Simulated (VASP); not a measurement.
# Gap of PbO (Litharge), level by level, part 3 of 7

Wanted: bands and gap of PbO (Litharge) from one functional after another. LASPH is on for some levels and off for others; the table marks which. The start is a cell from a database of measured crystal structures.

VASP 6.6.1, plane waves and PAW; the level of theory is named at each step.

Still holding for the runs below: Spin-orbit coupling is off here; it can split and shift levels that hold much weight on Pb by tenths of an eV or more.

So far, least gap on mesh and path (eV): step 2 (bands, level LDA, k 4×4×3) 1.20; step 3 (bands, level PBEsol, k 4×4×3) 1.20; step 4 (bands, level PBE, k 4×4×3) 1.26.

## 5. Bands with r2SCAN, k 4×4×3

This step: r2SCAN; plane waves and PAW (Pb_d, O) (VASP 6.6.1).

r2SCAN adds the kinetic-energy density, costs more than a GGA and is run with LASPH.

The input, INCAR:

```
SYSTEM = PbO
PREC = Accurate
ENCUT = 520
EDIFF = 1E-06
NELM = 100
ISMEAR = 0
SIGMA = 0.02
LREAL = .FALSE.
ALGO = Normal
METAGGA = R2SCAN
LASPH = .TRUE.
NBANDS = 34
LORBIT = 11
LWAVE = .FALSE.
LCHARG = .FALSE.
KPAR = 4
NCORE = 2
```

The input, POSCAR:

```
PbO
1.0
    3.9776877762      0.0000000000      0.0000000000
    0.0000000000      3.9776877762      0.0000000000
    0.0000000000      0.0000000000      5.0259000000
Pb O
2 2
Direct
    0.0000000000      0.5000000000      0.7655000000
    0.5000000000      0.0000000000      0.2345000000
    0.5000000000      0.5000000000      0.0000000000
    0.0000000000      0.0000000000      0.0000000000
```

The input, KPOINTS:

```
Automatic mesh
0
Gamma
4 4 3
0 0 0
```

The input, KPOINTS_OPT:

```
Line mode
16
Line-mode
Reciprocal
  0.00000000   0.00000000   0.00000000 GAMMA
  0.00000000   0.50000000   0.00000000 X

  0.00000000   0.50000000   0.00000000 X
  0.50000000   0.50000000   0.00000000 M

  0.50000000   0.50000000   0.00000000 M
  0.00000000   0.00000000   0.00000000 GAMMA

  0.00000000   0.00000000   0.00000000 GAMMA
  0.00000000   0.00000000   0.50000000 Z

  0.00000000   0.00000000   0.50000000 Z
  0.00000000   0.50000000   0.50000000 R

  0.00000000   0.50000000   0.50000000 R
  0.50000000   0.50000000   0.50000000 A

  0.50000000   0.50000000   0.50000000 A
  0.00000000   0.00000000   0.50000000 Z

  0.00000000   0.50000000   0.00000000 X
  0.00000000   0.50000000   0.50000000 R

  0.50000000   0.50000000   0.00000000 M
  0.50000000   0.50000000   0.50000000 A
```

The projector-augmented-wave data sets are Pb_d and O (PBE family, release 64).

On the command line:

```
$ mpirun -np 8 vasp_std
```

Numbers of over 12 decimals in the logs are rounded to 6 here.

Log:

```text
[banner, memory and clock lines left out]
running    8 mpi-ranks, on    1 nodes
[...]
[... a notice as in an earlier step ...]

 LDA part: xc-table for (None), standard interpolation
 POSCAR, INCAR and KPOINTS ok, starting setup
[...]
entering main loop
       N       E                     dE             d eps       ncg     rms          rms(c)
DAV:   1     0.360985766590E+03    0.36099E+03   -0.19391E+04   816   0.144E+03
DAV:   2    -0.851884758374E+02   -0.44617E+03   -0.41718E+03   824   0.402E+02
DAV:   3    -0.142434285879E+03   -0.57246E+02   -0.55545E+02   978   0.159E+02
DAV:   4    -0.145030672526E+03   -0.25964E+01   -0.25866E+01   976   0.349E+01
[...]
DAV:  13    -0.129497154949E+03    0.76244E-04   -0.76185E-04  1026   0.157E-01    0.393E-02
DAV:  14    -0.129497143728E+03    0.11221E-04   -0.67638E-05  1048   0.631E-02    0.706E-03
DAV:  15    -0.129497143708E+03    0.20295E-07   -0.74220E-06  1178   0.242E-02
   1 F= -.12949714E+03 E0= -.12949714E+03  d E =-.181712E-29
 Start KPOINTS_OPT (optional k-point list driver)
k-point batch [1-12\144]
       N       E                     dE             ncg
DAV:   1     0.288294024126E+04   -0.12759E+04      816
DAV:   2    -0.243789892530E+04   -0.53208E+04      824
DAV:   3    -0.313789589436E+04   -0.70000E+03      948
DAV:   4    -0.317217360950E+04   -0.34278E+02      992
DAV:   5    -0.317337977205E+04   -0.12062E+01     1120
DAV:   6    -0.317342464162E+04   -0.44870E-01     1136
DAV:   7    -0.317342545332E+04   -0.81169E-03     1126
DAV:   8    -0.317342546161E+04   -0.82895E-05     1072
DAV:   9    -0.317342546173E+04   -0.12682E-06      716
[...]
k-point batch [133-144\144]
       N       E                     dE             ncg
DAV:   1     0.265559687113E+04   -0.14518E+05      816
DAV:   2    -0.250855250958E+04   -0.51641E+04      816
DAV:   3    -0.316417433844E+04   -0.65562E+03     1004
DAV:   4    -0.319246462383E+04   -0.28290E+02     1024
DAV:   5    -0.319351979131E+04   -0.10552E+01     1168
DAV:   6    -0.319354847458E+04   -0.28683E-01     1104
DAV:   7    -0.319354911185E+04   -0.63727E-03     1172
DAV:   8    -0.319354911905E+04   -0.72011E-05     1040
DAV:   9    -0.319354911916E+04   -0.11295E-06      686
```

The job ended after 82 s (8 MPI ranks of Intel Xeon Platinum 8375C at 2.90GHz (Ice Lake), shared host; peak memory 1.6 GiB).

OUTCAR, selected parts (step 5):

```text
  Total        1.0580818      1.0580818      1.0195826      0.0000000      0.0000000      0.0000000
  in kB       21.3183992     21.3183992     20.5427123      0.0000000      0.0000000      0.0000000
  external PRESSURE =      21.0598369 kB  Pullay stress =       0.0000000 kB

 POSITION                                       TOTAL-FORCE (eV/Angst)
 -----------------------------------------------------------------------------------
      0.00000      1.98884      3.84733        -0.000000     -0.000000     -0.208475
      1.98884      0.00000      1.17857         0.000000     -0.000000      0.208475
      1.98884      1.98884      0.00000        -0.000000      0.000000      0.000000
      0.00000      0.00000      0.00000        -0.000000     -0.000000      0.000000
 -----------------------------------------------------------------------------------
    total drift:                                0.000000      0.000000     -0.000000

  FREE ENERGIE OF THE ION-ELECTRON SYSTEM (eV)
  ---------------------------------------------------
  free  energy   TOTEN  =      -129.4971437080 eV

  energy  without entropy=     -129.4971437080  energy(sigma->0) =     -129.49714371

[... 2 parts as in an earlier step ...]

[... 1 further part left out ...]
[key lines of the parts left out:]
E-fermi :   5.0712
```

At this level the cell is under a pressure of 2.1 GPa, so at these settings it is away from equilibrium.

Electronic bands along the path, in eV, zero at the valence-band top; v1 is the highest filled band, c1 the lowest empty one:

```csv
point,v4,v3,v2,v1,c1,c2,c3,c4
Γ,-1.86,-1.83,-1.83,-0.01,2.76,5.79,6.10,6.10
0.47 of the way,-2.58,-2.19,-2.05,-0.17,3.87,4.06,5.92,6.39
X,-3.19,-3.19,-1.72,-1.72,3.76,3.76,7.00,7.00
0.53 of the way,-2.20,-2.20,-1.53,-1.53,2.77,2.77,5.85,5.85
M,-1.74,-1.74,-1.19,-1.19,1.57,1.57,5.70,5.70
0.53 of the way,-2.92,-2.80,-1.45,-0.43,3.68,3.96,5.14,5.43
Γ,-1.86,-1.83,-1.83,-0.01,2.76,5.79,6.10,6.10
0.53 of the way,-1.88,-1.85,-1.85,-0.43,2.36,4.93,4.93,5.20
Z,-1.89,-1.86,-1.86,-1.01,2.29,4.43,4.43,4.52
0.53 of the way,-2.52,-2.31,-1.25,-1.01,2.59,3.54,5.15,7.12
R,-3.16,-3.16,-1.08,-1.08,3.40,3.40,6.80,6.80
0.47 of the way,-1.99,-1.99,-1.50,-1.50,3.76,3.76,5.13,5.13
A,-2.32,-2.32,-1.19,-1.19,3.83,3.83,5.18,5.18
0.53 of the way,-3.07,-1.64,-1.44,-1.11,2.73,4.09,4.14,7.09
Z,-1.89,-1.86,-1.86,-1.01,2.29,4.43,4.43,4.52
jump to X,-3.19,-3.19,-1.72,-1.72,3.76,3.76,7.00,7.00
0.53 of the way,-3.18,-3.18,-1.33,-1.33,3.55,3.55,6.97,6.97
R,-3.16,-3.16,-1.08,-1.08,3.40,3.40,6.80,6.80
jump to M,-1.74,-1.74,-1.19,-1.19,1.57,1.57,5.70,5.70
0.53 of the way,-2.07,-2.07,-1.19,-1.19,2.50,2.50,6.00,6.00
A,-2.32,-2.32,-1.19,-1.19,3.83,3.83,5.18,5.18
```

Of the projections kept (Pb, O), the largest for each band there, as a share of the weight inside these atoms' spheres; weight between the spheres isn't counted:

```csv
point,v4,v3,v2,v1,c1,c2,c3,c4
Γ,O 0.93,O 0.91,O 0.91,O 0.60,Pb 0.83,Pb 0.96,Pb 0.67,Pb 0.67
X,O 0.81,O 0.81,O 0.61,O 0.61,Pb 0.61,Pb 0.61,Pb 0.58,Pb 0.58
M,Pb 0.58,Pb 0.58,O 0.97,O 0.97,Pb 0.85,Pb 0.85,Pb 0.88,Pb 0.88
Γ,O 0.93,O 0.91,O 0.91,O 0.60,Pb 0.83,Pb 0.96,Pb 0.67,Pb 0.67
Z,O 0.92,O 0.90,O 0.90,O 0.78,Pb 0.93,Pb 0.93,Pb 0.93,Pb 0.87
R,O 0.82,O 0.82,O 0.68,O 0.68,O 0.56,O 0.56,Pb 0.85,Pb 0.85
```

The gap is 1.57 eV, indirect. Against LDA that is +0.37 eV; this run took 2.5 times the core time.

## 6. Bands with TB-mBJ, k 4×4×3

This step: TB-mBJ; plane waves and PAW (Pb_d, O) (VASP 6.6.1).

TB-mBJ is a local potential fitted to gaps: it costs far less than a hybrid but gives no energy.

INCAR: that of step 5 with these lines changed.

```diff
@@ -4,3 +4,3 @@
 EDIFF = 1E-06
-NELM = 100
+NELM = 150
 ISMEAR = 0
@@ -9,3 +9,3 @@
 ALGO = Normal
-METAGGA = R2SCAN
+METAGGA = MBJ
 LASPH = .TRUE.
```

POSCAR is that of step 5.

KPOINTS is that of step 5.

KPOINTS_OPT is that of step 5.

On the command line:

```
$ mpirun -np 8 vasp_std
```

Log:

```text
[... set-up lines as in an earlier step ...]
 entering main loop
       N       E                     dE             d eps       ncg     rms          rms(c)
DAV:   1     0.279524147521E+04    0.27952E+04   -0.18887E+04   816   0.140E+03
DAV:   2     0.235952293959E+04   -0.43572E+03   -0.40699E+03   824   0.393E+02
DAV:   3     0.230347814924E+04   -0.56045E+02   -0.54399E+02   992   0.155E+02
DAV:   4     0.230085634774E+04   -0.26218E+01   -0.26116E+01   984   0.345E+01
[...]
DAV:   8     0.230507839525E+04    0.19758E+01   -0.66258E+00   922   0.128E+01    0.494E+00
DAV:   9     0.230498611216E+04   -0.92283E-01   -0.10132E+00   844   0.491E+00    0.441E+00
DAV:  10     0.230460868035E+04   -0.37743E+00   -0.22892E-01  1054   0.285E+00    0.482E+00
[... 111 further cycles ...]
DAV: 122     0.230803722035E+04   -0.36210E-04   -0.31394E-09   414   0.444E-04    0.523E-05
DAV: 123     0.230803710012E+04   -0.12024E-03   -0.65628E-09   414   0.527E-04    0.149E-04
DAV: 124     0.230803713985E+04    0.39736E-04   -0.66046E-09   414   0.628E-04    0.287E-05
[...]
1 F= 0.23080371E+04 E0= 0.23080371E+04  d E =-.299108E-13
 Start KPOINTS_OPT (optional k-point list driver)
k-point batch [1-12\144]
       N       E                     dE             ncg
DAV:   1     0.325088102466E+04   -0.90792E+03      816
DAV:   2    -0.197044788940E+04   -0.52213E+04      824
DAV:   3    -0.266552595923E+04   -0.69508E+03      956
DAV:   4    -0.270037959890E+04   -0.34854E+02     1032
DAV:   5    -0.270219297614E+04   -0.18134E+01     1368
DAV:   6    -0.270220958115E+04   -0.16605E-01     1120
DAV:   7    -0.270221010726E+04   -0.52611E-03     1264
DAV:   8    -0.270221011696E+04   -0.97014E-05     1044
DAV:   9    -0.270221011731E+04   -0.34883E-06      752
[...]
k-point batch [133-144\144]
       N       E                     dE             ncg
DAV:   1     0.303405898379E+04   -0.14139E+05      816
DAV:   2    -0.202946675432E+04   -0.50635E+04      816
DAV:   3    -0.268659359648E+04   -0.65713E+03      992
DAV:   4    -0.271640281769E+04   -0.29809E+02     1016
DAV:   5    -0.271828260644E+04   -0.18798E+01     1424
DAV:   6    -0.271829997132E+04   -0.17365E-01     1128
DAV:   7    -0.271830034782E+04   -0.37650E-03     1316
DAV:   8    -0.271830035872E+04   -0.10897E-04      938
DAV:   9    -0.271830035900E+04   -0.28205E-06      774
```

It took 1.9 min on 8 MPI ranks; peak memory 1.7 GiB.

Parts of OUTCAR (step 6):

```text
  Total     -120.4688023   -120.4688023   -122.1865008      0.0000000      0.0000000      0.0000000
  in kB    -2427.2245178  -2427.2245178  -2461.8329789      0.0000000      0.0000000      0.0000000
  external PRESSURE =   -2438.7606715 kB  Pullay stress =       0.0000000 kB

 POSITION                                       TOTAL-FORCE (eV/Angst)
 -----------------------------------------------------------------------------------
      0.00000      1.98884      3.84733        -0.000000      0.000000     -2.695550
      1.98884      0.00000      1.17857         0.000000      0.000000      2.695550
      1.98884      1.98884      0.00000         0.000000     -0.000000      0.000000
      0.00000      0.00000      0.00000        -0.000000      0.000000      0.000000
 -----------------------------------------------------------------------------------
    total drift:                                0.000000      0.000000     -0.000000

  FREE ENERGIE OF THE ION-ELECTRON SYSTEM (eV)
  ---------------------------------------------------
  free  energy   TOTEN  =      2308.0371324848 eV

  energy  without entropy=     2308.0371324848  energy(sigma->0) =     2308.03713248

[... 2 parts as in an earlier step ...]

[... 1 further part left out ...]
[key lines of the parts left out:]
E-fermi :   5.9470
```

This functional is a potential without an energy, so its energies, forces and stress mean nothing and are not read.

Electronic bands along the path, in eV, zero at the valence-band top; v1 is the highest filled band, c1 the lowest empty one:

```csv
point,v4,v3,v2,v1,c1,c2,c3,c4
Γ,-2.06,-2.02,-2.02,0.00,3.04,6.09,6.09,6.24
0.47 of the way,-2.65,-2.35,-2.18,-0.24,4.05,4.24,6.30,6.38
X,-3.26,-3.26,-1.72,-1.72,3.97,3.97,7.21,7.21
0.53 of the way,-2.24,-2.24,-1.62,-1.62,3.00,3.00,5.99,5.99
M,-1.70,-1.70,-1.44,-1.44,1.86,1.86,6.02,6.02
0.53 of the way,-2.89,-2.87,-1.67,-0.49,3.82,4.23,5.26,5.63
Γ,-2.06,-2.02,-2.02,0.00,3.04,6.09,6.09,6.24
0.53 of the way,-2.07,-2.03,-2.03,-0.51,2.85,5.07,5.07,5.49
Z,-2.08,-2.04,-2.04,-1.15,2.88,4.61,4.61,4.82
0.53 of the way,-2.60,-2.45,-1.32,-1.14,2.87,3.90,5.30,7.24
R,-3.23,-3.23,-1.18,-1.18,3.59,3.59,6.87,6.87
0.47 of the way,-2.15,-2.15,-1.52,-1.52,3.93,3.93,5.31,5.31
A,-2.15,-2.15,-1.44,-1.44,3.87,3.87,5.47,5.47
0.53 of the way,-3.10,-1.67,-1.62,-1.22,3.11,4.23,4.38,7.20
Z,-2.08,-2.04,-2.04,-1.15,2.88,4.61,4.61,4.82
jump to X,-3.26,-3.26,-1.72,-1.72,3.97,3.97,7.21,7.21
0.53 of the way,-3.24,-3.24,-1.40,-1.40,3.75,3.75,7.01,7.01
R,-3.23,-3.23,-1.18,-1.18,3.59,3.59,6.87,6.87
jump to M,-1.70,-1.70,-1.44,-1.44,1.86,1.86,6.02,6.02
0.53 of the way,-1.95,-1.95,-1.44,-1.44,2.70,2.70,6.27,6.27
A,-2.15,-2.15,-1.44,-1.44,3.87,3.87,5.47,5.47
```

Of the projections kept (Pb, O), the largest for each band there, as a share of the weight inside these atoms' spheres; weight between the spheres isn't counted:

```csv
point,v4,v3,v2,v1,c1,c2,c3,c4
Γ,O 0.93,O 0.92,O 0.92,O 0.59,Pb 0.83,Pb 0.70,Pb 0.70,Pb 1.00
X,O 0.83,O 0.83,O 0.61,O 0.61,Pb 0.64,Pb 0.64,Pb 0.81,Pb 0.81
M,Pb 0.57,Pb 0.57,O 0.97,O 0.97,Pb 0.86,Pb 0.86,Pb 0.83,Pb 0.83
Γ,O 0.93,O 0.92,O 0.92,O 0.59,Pb 0.83,Pb 0.70,Pb 0.70,Pb 1.00
Z,O 0.93,O 0.91,O 0.91,O 0.77,Pb 0.92,Pb 0.93,Pb 0.93,Pb 0.88
R,O 0.84,O 0.84,O 0.67,O 0.67,O 0.51,O 0.51,Pb 0.86,Pb 0.86
```

The gap is 1.86 eV, indirect, from Γ to M. Against LDA that is +0.66 eV; this run took 3.5 times the core time.

## 7. Bands with AM05, k 4×4×3

This step: AM05; plane waves and PAW (Pb_d, O) (VASP 6.6.1).

AM05 is built from the electron gas and the surface model, and does well on lattice constants.

INCAR: that of step 6 with these lines changed.

```diff
@@ -4,3 +4,3 @@
 EDIFF = 1E-06
-NELM = 150
+NELM = 100
 ISMEAR = 0
@@ -9,4 +9,3 @@
 ALGO = Normal
-METAGGA = MBJ
-LASPH = .TRUE.
+GGA = AM
 NBANDS = 34
```

POSCAR is that of step 6.

KPOINTS is that of step 6.

KPOINTS_OPT is that of step 6.

On the command line:

```
$ mpirun -np 8 vasp_std
```

Log:

```text
[... set-up lines as in an earlier step ...]
 entering main loop
       N       E                     dE             d eps       ncg     rms          rms(c)
DAV:   1     0.464941891128E+03    0.46494E+03   -0.18996E+04   816   0.141E+03
DAV:   2     0.320837161457E+02   -0.43286E+03   -0.40464E+03   832   0.394E+02
DAV:   3    -0.233863279952E+02   -0.55470E+02   -0.53854E+02   960   0.154E+02
DAV:   4    -0.258919089725E+02   -0.25056E+01   -0.24944E+01   968   0.339E+01
[...]
DAV:  12    -0.219281528603E+02    0.33212E-04   -0.16363E-04  1118   0.105E-01    0.142E-02
DAV:  13    -0.219281520535E+02    0.80678E-06   -0.29007E-05  1052   0.360E-02    0.500E-03
DAV:  14    -0.219281520890E+02   -0.35454E-07   -0.27239E-06   936   0.108E-02
   1 F= -.21928152E+02 E0= -.21928152E+02  d E =-.281172E-38
 Start KPOINTS_OPT (optional k-point list driver)
k-point batch [1-12\144]
       N       E                     dE             ncg
DAV:   1     0.296058382774E+04   -0.11982E+04      816
DAV:   2    -0.218862828860E+04   -0.51492E+04      840
DAV:   3    -0.285817888229E+04   -0.66955E+03      950
DAV:   4    -0.289167825707E+04   -0.33499E+02     1008
DAV:   5    -0.289281506119E+04   -0.11368E+01     1104
DAV:   6    -0.289286098263E+04   -0.45921E-01     1124
DAV:   7    -0.289286254893E+04   -0.15663E-02     1152
DAV:   8    -0.289286255700E+04   -0.80642E-05     1012
DAV:   9    -0.289286255716E+04   -0.16779E-06      718
[...]
k-point batch [133-144\144]
       N       E                     dE             ncg
DAV:   1     0.273668665723E+04   -0.14436E+05      816
DAV:   2    -0.225575839089E+04   -0.49924E+04      824
DAV:   3    -0.288379088343E+04   -0.62803E+03      992
DAV:   4    -0.291159154941E+04   -0.27801E+02     1008
DAV:   5    -0.291258222611E+04   -0.99068E+00     1120
DAV:   6    -0.291262049933E+04   -0.38273E-01     1098
DAV:   7    -0.291262191401E+04   -0.14147E-02     1178
DAV:   8    -0.291262192248E+04   -0.84771E-05     1018
DAV:   9    -0.291262192263E+04   -0.14083E-06      674
```

Elapsed: 30 s, on 8 MPI ranks; peak memory 1.5 GiB.

Parts of OUTCAR (step 7):

```text
  Total        0.8320004      0.8320004      0.8224790      0.0000000     -0.0000000      0.0000000
  in kB       16.7632752     16.7632752     16.5714377      0.0000000     -0.0000000      0.0000000
  external PRESSURE =      16.6993294 kB  Pullay stress =       0.0000000 kB

 POSITION                                       TOTAL-FORCE (eV/Angst)
 -----------------------------------------------------------------------------------
      0.00000      1.98884      3.84733         0.000000      0.000000     -0.118695
      1.98884      0.00000      1.17857         0.000000      0.000000      0.118695
      1.98884      1.98884      0.00000         0.000000     -0.000000      0.000000
      0.00000      0.00000      0.00000         0.000000      0.000000      0.000000
 -----------------------------------------------------------------------------------
    total drift:                                0.000000      0.000000     -0.000000

  FREE ENERGIE OF THE ION-ELECTRON SYSTEM (eV)
  ---------------------------------------------------
  free  energy   TOTEN  =       -21.9281520890 eV

  energy  without entropy=      -21.9281520890  energy(sigma->0) =      -21.92815209

[... 2 parts as in an earlier step ...]

[... 1 further part left out ...]
[key lines of the parts left out:]
E-fermi :   5.2271
```

Electronic bands along the path, in eV, zero at the valence-band top; v1 is the highest filled band, c1 the lowest empty one:

```csv
point,v4,v3,v2,v1,c1,c2,c3,c4
Γ,-1.72,-1.71,-1.71,-0.01,2.33,5.38,5.72,5.72
0.47 of the way,-2.48,-2.07,-1.93,-0.14,3.45,3.70,5.50,5.99
X,-3.07,-3.07,-1.65,-1.65,3.39,3.39,6.53,6.53
0.53 of the way,-2.11,-2.11,-1.43,-1.43,2.46,2.46,5.44,5.44
M,-1.65,-1.65,-1.07,-1.07,1.27,1.27,5.32,5.32
0.53 of the way,-2.82,-2.68,-1.32,-0.37,3.35,3.56,4.75,4.99
Γ,-1.72,-1.71,-1.71,-0.01,2.33,5.38,5.72,5.72
0.53 of the way,-1.74,-1.72,-1.72,-0.40,1.96,4.55,4.55,4.88
Z,-1.76,-1.74,-1.74,-0.92,1.88,4.06,4.06,4.28
0.53 of the way,-2.41,-2.19,-1.16,-0.92,2.34,3.15,4.77,6.69
R,-3.04,-3.04,-0.99,-0.99,3.10,3.10,6.36,6.36
0.47 of the way,-1.88,-1.88,-1.41,-1.41,3.43,3.43,4.75,4.75
A,-2.21,-2.21,-1.07,-1.07,3.52,3.52,4.72,4.72
0.53 of the way,-2.95,-1.55,-1.32,-1.01,2.44,3.69,3.80,6.65
Z,-1.76,-1.74,-1.74,-0.92,1.88,4.06,4.06,4.28
jump to X,-3.07,-3.07,-1.65,-1.65,3.39,3.39,6.53,6.53
0.53 of the way,-3.05,-3.05,-1.24,-1.24,3.22,3.22,6.52,6.52
R,-3.04,-3.04,-0.99,-0.99,3.10,3.10,6.36,6.36
jump to M,-1.65,-1.65,-1.07,-1.07,1.27,1.27,5.32,5.32
0.53 of the way,-1.97,-1.97,-1.07,-1.07,2.19,2.19,5.60,5.60
A,-2.21,-2.21,-1.07,-1.07,3.52,3.52,4.72,4.72
```

Of the projections kept (Pb, O), the largest for each band there, as a share of the weight inside these atoms' spheres; weight between the spheres isn't counted:

```csv
point,v4,v3,v2,v1,c1,c2,c3,c4
Γ,O 0.93,O 0.90,O 0.90,O 0.62,Pb 0.82,Pb 0.95,Pb 0.65,Pb 0.65
X,O 0.81,O 0.81,O 0.61,O 0.61,Pb 0.58,Pb 0.58,Pb 0.57,Pb 0.57
M,Pb 0.57,Pb 0.57,O 0.97,O 0.97,Pb 0.83,Pb 0.83,Pb 0.86,Pb 0.86
Γ,O 0.93,O 0.90,O 0.90,O 0.62,Pb 0.82,Pb 0.95,Pb 0.65,Pb 0.65
Z,O 0.92,O 0.89,O 0.89,O 0.78,Pb 0.91,Pb 0.92,Pb 0.92,Pb 0.87
R,O 0.81,O 0.81,O 0.69,O 0.69,O 0.58,O 0.58,Pb 0.84,Pb 0.84
```

The gap is 1.27 eV, indirect. Against LDA that is +0.07 eV; the cost is about the same.

[end of part 3 of 7]

[Lines on the potential files, build, host, timing and source positions are cut from VASP's logs without a mark.]

[Logs are printed without paths, hosts, clocks, repeated set-up lines and the standing remarks that a program may print on its own settings, such as how far it seeks lower states.]

[Hosts, paths, dates, database ids (printed as entryN), source tags and the programs' standing remarks are cut or masked in the printed files.]

[A measured line is paired with the nearest computed mode of its activity, which favours agreement.]

[In band tables of VASP the shares of atoms and orbitals are scaled to a sum of 1 inside the atoms' spheres.]
